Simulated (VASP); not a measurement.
# MnSe with r2SCAN: from relaxation to properties, part 2 of 7

Aim: relax MnSe, then compute properties on the relaxed cell. The start is a cell from a database of measured crystal structures.

VASP 6.6.1, plane waves and PAW; the level of theory is named at each step.

So far, gap on the k-mesh (eV): step 3 (magnetic order: antiferromagnetic, q = (0, 0, 1/2)) 1.60.

The database entry behind the starting cell differs from later determinations by our own check (about 0.4 % short), so it need not match the best structure at ambient conditions.

## 4. Magnetic order: antiferromagnetic, q = (1/2, 1/2, 0)

Level of this step: r2SCAN, spin-polarised from an antiferromagnetic start; plane waves and PAW (Mn_pv, Se) (VASP).

Next, a pattern with opposite moments, which needs a doubled cell; q is given in the reciprocal vectors of the primitive cell.

INCAR

```
SYSTEM = MnSe
PREC = Accurate
ENCUT = 400
EDIFF = 1E-06
NELM = 100
ISMEAR = 0
SIGMA = 0.05
LREAL = .FALSE.
ALGO = Normal
METAGGA = R2SCAN
LASPH = .TRUE.
NBANDS = 27
ISPIN = 2
MAGMOM = 4 -4 0 0
LMAXMIX = 4
LORBIT = 11
LWAVE = .FALSE.
LCHARG = .FALSE.
KPAR = 4
ISIF = 2
```

POSCAR

```
MnSe
1.0
    0.0000000000      5.4400000000      5.4400000000
    2.7200000000      2.7200000000      5.4400000000
    2.7200000000      2.7200000000      0.0000000000
Mn Se
2 2
Direct
    0.0000000000      0.0000000000      0.0000000000
    0.5000000000      0.0000000000      0.0000000000
    0.0000000000      0.5000000000      0.5000000000
    0.5000000000      0.5000000000      0.5000000000
```

KPOINTS

```
Automatic mesh
0
Gamma
7 7 7
0 0 0
```

The projector-augmented-wave data sets are Mn_pv and Se (PBE family, release 64).

Command:

```bash
$ mpirun -np 4 vasp_std
```

The program printed:

```text
[... set-up lines as in an earlier step ...]
 entering main loop
       N       E                     dE             d eps       ncg     rms          rms(c)
DAV:   1     0.283233891853E+03    0.28323E+03   -0.18875E+04  4984   0.125E+03
DAV:   2    -0.456323515854E+02   -0.32887E+03   -0.31828E+03  4399   0.371E+02
DAV:   3    -0.690579608456E+02   -0.23426E+02   -0.22996E+02  5083   0.103E+02
DAV:   4    -0.696461999850E+02   -0.58824E+00   -0.58513E+00  5001   0.158E+01
DAV:   5    -0.696538341757E+02   -0.76342E-02   -0.76324E-02  4985   0.217E+00    0.138E+01
DAV:   6    -0.614694358452E+02    0.81844E+01   -0.27406E+01  4790   0.528E+01    0.182E+01
DAV:   7    -0.617785385338E+02   -0.30910E+00   -0.20911E+00  4646   0.126E+01    0.100E+01
DAV:   8    -0.617404652563E+02    0.38073E-01   -0.29493E-01  5162   0.632E+00    0.587E+00
DAV:   9    -0.617387482134E+02    0.17170E-02   -0.18389E-01  4720   0.399E+00    0.801E-01
DAV:  10    -0.617397988193E+02   -0.10506E-02   -0.37986E-02  4839   0.207E+00    0.271E-01
DAV:  11    -0.617408219666E+02   -0.10231E-02   -0.35204E-03  4796   0.389E-01    0.122E-01
DAV:  12    -0.617410064298E+02   -0.18446E-03   -0.50721E-04  4860   0.198E-01    0.558E-02
DAV:  13    -0.617410852364E+02   -0.78807E-04   -0.14641E-04  4869   0.726E-02    0.356E-02
DAV:  14    -0.617410899808E+02   -0.47445E-05   -0.99402E-06  5036   0.326E-02    0.220E-02
DAV:  15    -0.617411006011E+02   -0.10620E-04   -0.70768E-06  4533   0.197E-02    0.613E-03
DAV:  16    -0.617410987624E+02    0.18387E-05   -0.48845E-07  2472   0.536E-03    0.135E-03
DAV:  17    -0.617410984940E+02    0.26839E-06   -0.43593E-08  2391   0.172E-03
   1 F= -.61741098E+02 E0= -.61741098E+02  d E =-.249108E-16  mag=     0.0000
```

Run time: 2 min. Hardware: 4 MPI ranks of Intel Xeon 6975P-C (Granite Rapids), shared host; peak memory 1.4 GiB; 7.8 min of CPU time.

From OUTCAR (step 4):

```text
  LATTYP: Found a simple tetragonal cell.
 ALAT       =     3.8466608897
 C/A-ratio  =     1.4142135624

 Subroutine GETGRP returns: Found 16 space group operations
 (whereof 16 operations were pure point group operations)

The static configuration has the point symmetry D_4h.

 Found     40 irreducible k-points:

   k-points           NKPTS =     40   k-points in BZ     NKDIM =     40   number of bands    NBANDS=     27

   dimension x,y,z NGX =    50 NGY =   48 NGZ =   28
   dimension x,y,z NGXF=   100 NGYF=   96 NGZF=   56

   ENCUT  =  400.0 eV  29.40 Ry    5.42 a.u.  12.55 10.87  6.27*2*pi/ulx,y,z

   NELECT =      38.0000    total number of electrons

 E-fermi :   5.7986

 spin component 1
 k-point     1 :       0.0000    0.0000    0.0000
  band No.  band energies     occupation
    ...
     15       2.3975      1.00000
     16       2.3975      1.00000
     17       4.1484      1.00000
     18       4.1484      1.00000
     19       4.1525      1.00000
     20       6.0743      0.00000
     21       6.4268      0.00000
     22       6.8280      0.00000
     23       7.2314      0.00000
     24       7.2321      0.00000
    ...

 k-point     2 :       0.1429    0.0000    0.0000
  band No.  band energies     occupation
    ...
     15       2.0791      1.00000
     16       2.6734      1.00000
     17       3.2931      1.00000
     18       3.9686      1.00000
     19       4.2374      1.00000
     20       6.4360      0.00000
     21       7.0861      0.00000
     22       7.2454      0.00000
     23       7.2481      0.00000
     24       7.3098      0.00000
    ...

 k-point     3 :       0.2857    0.0000    0.0000
  band No.  band energies     occupation
    ...
     15       1.7426      1.00000
     16       2.6171      1.00000
     17       2.7143      1.00000
     18       3.5195      1.00000
     19       4.7919      1.00000
     20       7.0195      0.00000
     21       7.2605      0.00000
     22       7.2850      0.00000
     23       7.4943      0.00000
     24       8.1943      0.00000
    ...

 k-point     4 :       0.4286    0.0000    0.0000
  band No.  band energies     occupation
    ...
     15       1.8331      1.00000
     16       2.5277      1.00000
     17       2.6010      1.00000
     18       3.1012      1.00000
     19       5.4349      1.00000
     20       7.2773      0.00000
     21       7.3156      0.00000
     22       7.5724      0.00000
     23       7.6511      0.00000
     24       9.0638      0.00000
    ...

  Total        0.0317890      0.0317890      0.1454919      0.0000000      0.0000000      0.0000000
  in kB        0.6327331      0.6327331      2.8958939      0.0000000      0.0000000      0.0000000
  external PRESSURE =       1.3871201 kB  Pullay stress =       0.0000000 kB

  energy-cutoff  :      400.00
  volume of cell :       80.49
      direct lattice vectors                 reciprocal lattice vectors
     0.000000000  5.440000000  5.440000000    -0.183823529  0.183823529  0.000000000
     2.720000000  2.720000000  5.440000000     0.183823529 -0.183823529  0.183823529
     2.720000000  2.720000000  0.000000000     0.183823529  0.183823529 -0.183823529

 POSITION                                       TOTAL-FORCE (eV/Angst)
 -----------------------------------------------------------------------------------
      0.00000      0.00000      0.00000         0.000000      0.000000      0.000000
      0.00000      2.72000      2.72000        -0.000000     -0.000000      0.000000
      2.72000      2.72000      2.72000         0.000000     -0.000000      0.000000
      2.72000      5.44000      5.44000         0.000000     -0.000000     -0.000000
 -----------------------------------------------------------------------------------
    total drift:                               -0.000000     -0.000000      0.000000

  FREE ENERGIE OF THE ION-ELECTRON SYSTEM (eV)
  ---------------------------------------------------
  free  energy   TOTEN  =       -61.7410984940 eV

  energy  without entropy=      -61.7410984940  energy(sigma->0) =      -61.74109849

 total charge
# of ion       s       p       d       tot
------------------------------------------
    1        0.223   6.152   4.893  11.268
    2        0.223   6.152   4.893  11.268
    3        1.436   2.508   0.026   3.970
    4        1.436   2.508   0.026   3.970
--------------------------------------------------
tot          3.317  17.321   9.838  30.476

 magnetization (x)
# of ion       s       p       d       tot
------------------------------------------
    1        0.047   0.037   4.387   4.470
    2       -0.047  -0.037  -4.387  -4.470
    3       -0.008  -0.028  -0.005  -0.041
    4        0.008   0.028   0.005   0.041
--------------------------------------------------
tot         -0.000   0.000   0.000  -0.000

[... 6 further parts left out ...]
```

This step gave:

```
SCF cycles                     : 17
irreducible k-points           : 40
symmetry operations            : 16
free energy (TOTEN)            : -61.7411 eV
Fermi energy                   : 5.799 eV
pressure                       : 0.1387 GPa
valence top at k               : 0.2857, -0.4286, 0.1429
conduction bottom at k         : 0, 0, 0
least direct gap at k          : 0.2857, -0.4286, 0.1429
gap on the k-mesh              : 0.5816 eV
least direct gap on the k-mesh : 1.698 eV
```

Spin moment in the PAW sphere by atom:

```tsv
atom	spin moment in the PAW sphere (μB)
Mn1	4.47
Mn2	-4.47
Se3	-0.04
Se4	0.04
```

The energy lies -12.0 meV an atom from the first pattern. The run ends antiferromagnetic with a largest moment of 4.47 μB, and the mesh shows a gap of 0.58 eV.

## 5. The orders side by side

This step: collinear orders at r2SCAN; plane waves and PAW (VASP 6.6.1).

This step runs nothing: it gathers the runs above.

Patterns, by row:

```tsv
start	atoms	energy less that of the first (meV/atom)	largest site moment (μB)	end state
ferromagnetic	2	0	4.5	ferromagnetic
antiferromagnetic, q = (0, 0, 1/2)	4	-48.6	4.37	antiferromagnetic
antiferromagnetic, q = (1/2, 1/2, 0)	4	-12	4.47	antiferromagnetic
```

The session goes on in the lowest magnetic state found: antiferromagnetic, q = (0, 0, 1/2). The next one lies 36.5 meV an atom higher.

## 6. Full relaxation (r2SCAN)

This step: r2SCAN, spin-polarised from an antiferromagnetic start; plane waves and PAW (Mn_pv, Se) (VASP 6.6.1).

The start need not lie at this functional's minimum. ISIF = 3 frees volume, shape and positions, and EDIFFG sets the threshold on forces and stress at which the search stops.

INCAR: that of step 4 with these lines changed.

```diff
@@ -13,3 +13,3 @@
 ISPIN = 2
-MAGMOM = 4 -4 0 0
+MAGMOM = 4.37 -4.37 0 0
 LMAXMIX = 4
@@ -19,2 +19,5 @@
 KPAR = 4
-ISIF = 2
+IBRION = 2
+NSW = 60
+ISIF = 3
+EDIFFG = -0.01
```

POSCAR

```
MnSe
1.0
    0.0000000000      2.7200000000      2.7200000000
    2.7200000000      0.0000000000      2.7200000000
    5.4400000000      5.4400000000      0.0000000000
Mn Se
2 2
Direct
    0.0000000000      0.0000000000      0.0000000000
    0.0000000000      0.0000000000      0.5000000000
    0.5000000000      0.5000000000      0.2500000000
    0.5000000000      0.5000000000      0.7500000000
```

KPOINTS is that of step 4.

Command:

```bash
$ mpirun -np 4 vasp_std
```

The program printed:

```text
[... set-up lines as in an earlier step ...]
 entering main loop
       N       E                     dE             d eps       ncg     rms          rms(c)
DAV:   1     0.287424232475E+03    0.28742E+03   -0.18925E+04  5432   0.125E+03
DAV:   2    -0.454622529605E+02   -0.33289E+03   -0.32214E+03  4851   0.373E+02
DAV:   3    -0.691938740568E+02   -0.23732E+02   -0.23245E+02  5709   0.103E+02
DAV:   4    -0.697675342952E+02   -0.57366E+00   -0.57216E+00  5349   0.159E+01
DAV:   5    -0.697755950278E+02   -0.80607E-02   -0.80592E-02  5626   0.222E+00    0.128E+01
DAV:   6    -0.615958786270E+02    0.81797E+01   -0.23246E+01  5437   0.491E+01    0.159E+01
DAV:   7    -0.619188284105E+02   -0.32295E+00   -0.18597E+00  4919   0.111E+01    0.921E+00
DAV:   8    -0.618789062716E+02    0.39922E-01   -0.26332E-01  5783   0.619E+00    0.531E+00
DAV:   9    -0.618856859992E+02   -0.67797E-02   -0.13030E-01  5034   0.343E+00    0.774E-01
DAV:  10    -0.618862474930E+02   -0.56149E-03   -0.23760E-02  5176   0.166E+00    0.221E-01
DAV:  11    -0.618868421593E+02   -0.59467E-03   -0.22212E-03  5683   0.339E-01    0.113E-01
DAV:  12    -0.618871230684E+02   -0.28091E-03   -0.43901E-04  5093   0.193E-01    0.473E-02
DAV:  13    -0.618872786568E+02   -0.15559E-03   -0.12466E-04  5264   0.637E-02    0.316E-02
DAV:  14    -0.618872725024E+02    0.61544E-05   -0.40939E-06  5112   0.141E-02    0.203E-02
DAV:  15    -0.618872667430E+02    0.57594E-05   -0.10203E-05  5088   0.185E-02    0.841E-03
DAV:  16    -0.618872682501E+02   -0.15070E-05   -0.92068E-07  3455   0.102E-02    0.254E-03
DAV:  17    -0.618872669188E+02    0.13313E-05   -0.13467E-07  2667   0.271E-03    0.983E-04
DAV:  18    -0.618872659338E+02    0.98500E-06   -0.16203E-08  2655   0.916E-04
   1 F= -.61887266E+02 E0= -.61887266E+02  d E =-.618873E+02  mag=     0.0000
 curvature:   0.00 expect dE= 0.000E+00 dE for cont linesearch  0.000E+00
 trial: gam= 0.00000 g(F)=  0.523E-58 g(S)=  0.120E-01 ort = 0.000E+00 (trialstep = 0.100E+01)
 search vector abs. value=  0.120E-01
 bond charge predicted
       N       E                     dE             d eps       ncg     rms          rms(c)
DAV:   1    -0.620909665840E+02   -0.20370E+00   -0.39018E+00  5132   0.240E+01    0.444E+00
DAV:   2    -0.618815377540E+02    0.20943E+00   -0.66772E-01  5163   0.114E+01    0.375E+00
DAV:   3    -0.618997722735E+02   -0.18235E-01   -0.50067E-02  4990   0.150E+00    0.876E-01
DAV:   4    -0.618948113771E+02    0.49609E-02   -0.10423E-02  5306   0.864E-01    0.511E-01
DAV:   5    -0.618927816690E+02    0.20297E-02   -0.80388E-03  4922   0.479E-01    0.232E-01
DAV:   6    -0.618926684647E+02    0.11320E-03   -0.85178E-04  5149   0.265E-01    0.134E-01
DAV:   7    -0.618924887827E+02    0.17968E-03   -0.35682E-04  5076   0.180E-01    0.399E-02
DAV:   8    -0.618924924213E+02   -0.36385E-05   -0.27683E-05  5108   0.382E-02    0.821E-03
DAV:   9    -0.618924903261E+02    0.20952E-05   -0.12124E-06  3204   0.740E-03    0.568E-03
DAV:  10    -0.618924836160E+02    0.67101E-05   -0.33636E-07  2673   0.476E-03    0.166E-03
DAV:  11    -0.618924799742E+02    0.36418E-05   -0.10490E-07  2619   0.327E-03    0.476E-04
DAV:  12    -0.618924792207E+02    0.75358E-06   -0.20049E-08  2616   0.110E-03
   2 F= -.61892479E+02 E0= -.61892479E+02  d E =-.521329E-02  mag=    -0.0000
[...]
3 F= -.61892681E+02 E0= -.61892681E+02  d E =-.541502E-02  mag=     0.0000
 curvature:  -0.37 expect dE=-0.432E-04 dE for cont linesearch -0.209E-04
 ZBRENT: interpolating
 opt :   0.7759  next Energy=   -61.892703 (dE=-0.544E-02)
 bond charge predicted
       N       E                     dE             d eps       ncg     rms          rms(c)
DAV:   1    -0.618932688923E+02   -0.58849E-03   -0.11211E-02  5121   0.130E+00    0.241E-01
DAV:   2    -0.618928460593E+02    0.42283E-03   -0.20473E-03  5196   0.636E-01    0.211E-01
DAV:   3    -0.618926676877E+02    0.17837E-03   -0.12314E-04  4933   0.724E-02    0.480E-02
DAV:   4    -0.618926242431E+02    0.43445E-04   -0.30620E-05  5295   0.453E-02    0.278E-02
DAV:   5    -0.618926381878E+02   -0.13945E-04   -0.23740E-05  4966   0.256E-02    0.125E-02
DAV:   6    -0.618926384429E+02   -0.25517E-06   -0.22391E-06  3245   0.149E-02
   4 F= -.61892638E+02 E0= -.61892638E+02  d E =-.537251E-02  mag=     0.0000
 curvature:  -0.39 expect dE=-0.272E-04 dE for cont linesearch -0.850E-05
 trial: gam=-0.03690 g(F)=  0.416E-59 g(S)=  0.701E-04 ort = 0.512E-03 (trialstep = 0.955E+00)
 search vector abs. value=  0.486E-04
 reached required accuracy - stopping structural energy minimisation
```

Wall time 3.4 min (4 MPI ranks); peak memory 1.2 GiB; 13 min of CPU time.

OUTCAR, selected parts (step 6):

```text
   NELECT =      38.0000    total number of electrons

 E-fermi :   5.4562

 spin component 1
 k-point     1 :       0.0000    0.0000    0.0000
  band No.  band energies     occupation
    ...
     15       4.0706      1.00000
     16       4.0706      1.00000
     17       4.2712      1.00000
     18       4.2712      1.00000
     19       4.2843      1.00000
     20       7.3090      0.00000
     21       7.3097      0.00000
     22       7.3658      0.00000
     23       8.0762      0.00000
     24       8.6082      0.00000
    ...

 k-point     2 :       0.1429    0.0000    0.0000
  band No.  band energies     occupation
    ...
     15       2.9689      1.00000
     16       3.2735      1.00000
     17       3.4848      1.00000
     18       4.6924      1.00000
     19       4.7237      1.00000
     20       7.2037      0.00000
     21       7.4373      0.00000
     22       7.5200      0.00000
     23       8.1059      0.00000
     24       8.1125      0.00000
    ...

  Total       -0.0222056     -0.0222056     -0.0222056     -0.0268848      0.0268848      0.0268848
  in kB       -0.4491887     -0.4491887     -0.4491887     -0.5438442      0.5438442      0.5438442
  external PRESSURE =      -0.4491887 kB  Pullay stress =       0.0000000 kB

 POSITION                                       TOTAL-FORCE (eV/Angst)
 -----------------------------------------------------------------------------------
      0.00000      0.00000      0.00000         0.000000      0.000000      0.000000
      2.70471      2.70471      0.00133         0.000000      0.000000     -0.000000
      2.70538      2.70538      2.70671        -0.000000     -0.000000      0.000000
      5.41009      5.41009      2.70804        -0.000000     -0.000000     -0.000000
 -----------------------------------------------------------------------------------
    total drift:                                0.000000      0.000000      0.000000

  FREE ENERGIE OF THE ION-ELECTRON SYSTEM (eV)
  ---------------------------------------------------
  free  energy   TOTEN  =       -61.8926384429 eV

  energy  without entropy=      -61.8926384429  energy(sigma->0) =      -61.89263844

 reached required accuracy - stopping structural energy minimisation

 magnetization (x)
# of ion       s       p       d       tot
------------------------------------------
    1        0.021   0.015   4.319   4.355
    2       -0.021  -0.015  -4.319  -4.355
    3        0.000   0.000   0.000   0.000
    4        0.000   0.000   0.000   0.000
--------------------------------------------------
tot          0.000   0.000   0.000   0.000

[... 7 parts as in an earlier step ...]

[... 10 further parts left out ...]
```

CONTCAR:

```
MnSe
   1.00000000000000
     0.0000000000000000    2.7060442663172664    2.7060442663172664
     2.7060442663172664    0.0000000000000000    2.7060442663172664
     5.4094215320977170    5.4094215320977170    0.0026670005368154
  Mn              Se
     2     2
Direct
     0.0000000000000000    0.0000000000000000    0.0000000000000000
     0.0000000000000000    0.0000000000000000    0.5000000000000000
     0.5000000000000000    0.5000000000000000    0.2500000000000000
     0.5000000000000000    0.5000000000000000    0.7500000000000000
```

The magnetic order is the lowest of the few collinear ones that converged above; longer or canted patterns were not tried. The cell is doubled for it, so bands and modes from the zone boundary of the chemical cell fold onto Γ and the labels are those of the larger cell. The run keeps the 12 symmetry operations of its start, so it cannot find a distortion of lower symmetry.

The steps of the relaxation:

```tsv
step	energy less that of the first step (eV)	largest force (eV/Å)	pressure (GPa)	volume (Å³)
1	0.0000	0.0000	-1.14	80.49
2	-0.0052	0.0000	0.34	78.83
3	-0.0054	0.0000	0.09	79.12
4	-0.0054	0.0000	-0.04	79.20
```

```tsv
cell as run	before	after	change
a (Å)	3.847	3.827	-0.5 %
b (Å)	3.847	3.827	-0.5 %
c (Å)	7.693	7.650	-0.6 %
α (°)	60.00	59.98	-0.0 %
β (°)	60.00	59.98	-0.0 %
volume (Å³/atom)	20.12	19.80	-1.6 %
```

The relaxed structure:

```cif
data_structure
_symmetry_space_group_name_H-M 'P 1'
_symmetry_Int_Tables_number 1
_cell_length_a 3.8269
_cell_length_b 3.8269
_cell_length_c 7.6501
_cell_angle_alpha 59.984
_cell_angle_beta 59.984
_cell_angle_gamma 60.000
_cell_volume 79.20
loop_
_atom_site_label
_atom_site_type_symbol
_atom_site_fract_x
_atom_site_fract_y
_atom_site_fract_z
_atom_site_occupancy
Mn1 Mn 0.00000 0.00000 0.00000 1
Mn2 Mn 0.00000 0.00000 0.50000 1
Se3 Se 0.50000 0.50000 0.25000 1
Se4 Se 0.50000 0.50000 0.75000 1
```

Numbers from this step:

- irreducible k-points: 44
- symmetry operations: 12
- free energy (TOTEN): -61.8926 eV
- Fermi energy: 5.456 eV
- pressure: -0.04492 GPa
- valence top at k: 0, 0, 0.4286
- conduction bottom at k: 0.4286, 0.4286, 0
- least direct gap at k: 0, 0, 0.4286
- SCF cycles over all ionic steps: 44
- gap on the k-mesh: 1.554 eV
- least direct gap on the k-mesh: 2.035 eV

Spin moment in the PAW sphere by atom:

```tsv
atom	spin moment in the PAW sphere (μB)
Mn1	4.36
Mn2	-4.36
Se3	0.00
Se4	0.00
```

It ends with forces that vanish by symmetry and a pressure of -0.04 GPa.

[end of part 2 of 7]

[Lines on the potential files, build, host, timing and source positions are cut from VASP's logs without a mark.]

[Logs are printed without paths, hosts, clocks, repeated set-up lines and the standing remarks that a program may print on its own settings, such as how far it seeks lower states.]

[Hosts, paths, dates, database ids (printed as entryN), source tags and the programs' standing remarks are cut or masked in the printed files.]

[A measured line is paired with the nearest computed mode of its activity, which favours agreement.]

[In band tables of VASP the shares of atoms and orbitals are scaled to a sum of 1 inside the atoms' spheres.]
